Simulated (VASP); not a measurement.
Calculation: r2SCAN meta-GGA, VASP's PBE PAW potentials (set 64) (plane waves; VASP 6.6.1).

VASP ran on this input.

File POSCAR:
```
CrN
1
    2.4849100772     0.0000000000    -0.0000000000
    0.0000000000     2.4849100772     0.0000000000
   -0.0000000000     0.0000000000     2.4849100772
Cr N
1 1
Direct
  0.0000000000   0.0000000000   0.0000000000
  0.5000000000   0.5000000000   0.5000000000
```

KPOINTS:
```
Automatic mesh
0
gamma
16 16 16
```

### KPOINTS_OPT
```
k-points along high-symmetry lines
10
Line-mode
Reciprocal
  0.000000   0.000000   0.000000 ! GAMMA
  0.000000   0.500000   0.000000 ! X

  0.000000   0.500000   0.000000 ! X
  0.500000   0.500000   0.000000 ! M

  0.500000   0.500000   0.000000 ! M
  0.000000   0.000000   0.000000 ! GAMMA

  0.000000   0.000000   0.000000 ! GAMMA
  0.500000   0.500000   0.500000 ! R

  0.500000   0.500000   0.500000 ! R
  0.000000   0.500000   0.000000 ! X

  0.500000   0.500000   0.500000 ! R
  0.500000   0.500000   0.000000 ! M
```

**INCAR**
```
! general
SYSTEM  = CrN
PREC    = Accurate
ENCUT   = 520
LREAL   = .False.
LASPH   = .True.

! electronic loop
EDIFF   = 1E-7
NELM    = 100
ALGO    = Normal
LMAXMIX = 4
LMIXTAU = .True.

! smearing
ISMEAR  = -5

! functional
METAGGA = R2SCAN

! ions
ISIF    = 2

! output
LWAVE   = .False.
LCHARG  = .False.
LORBIT  = 11
NEDOS   = 601
```

POTCAR, in this order: Cr_pv N (PBE.64 set). Program: vasp_std.

Task: Predict the energy per atom (σ→0), band gap (over mesh and band path).

Result: 
```json
{
 "energy per atom (σ→0)": "-11876 meV/atom",
 "band gap (over mesh and band path)": "none (metal, semimetal or under 0.01 eV)"
}
```

**OSZICAR**
```
...
DAV:  18    -0.237521755739E+02   -0.39509E-05   -0.12130E-06  5180   0.114E-02    0.115E-01
DAV:  19    -0.237521569846E+02    0.18589E-04   -0.42376E-05  4124   0.650E-02    0.414E-02
DAV:  20    -0.237521547086E+02    0.22759E-05   -0.98317E-06  4212   0.378E-02    0.528E-03
DAV:  21    -0.237521550094E+02   -0.30075E-06   -0.77849E-07  4584   0.119E-02    0.305E-03
DAV:  22    -0.237521551491E+02   -0.13970E-06   -0.53450E-08  2264   0.341E-03    0.348E-03
DAV:  23    -0.237521550801E+02    0.68983E-07   -0.15261E-08  2096   0.188E-03
   1 F= -.23752155E+02 E0= -.23752155E+02  d E =0.000000E+00
       N       E                     dE             ncg
```

The structure was generated: CrN was put into the CsCl type type (Pm-3m), which need not be its known phase. It was relaxed first, which changed the volume by -25 %. The run is not spin-polarised, so no magnetic state was tried. The electron count is odd and the run is not spin-polarised, which forces a metal.
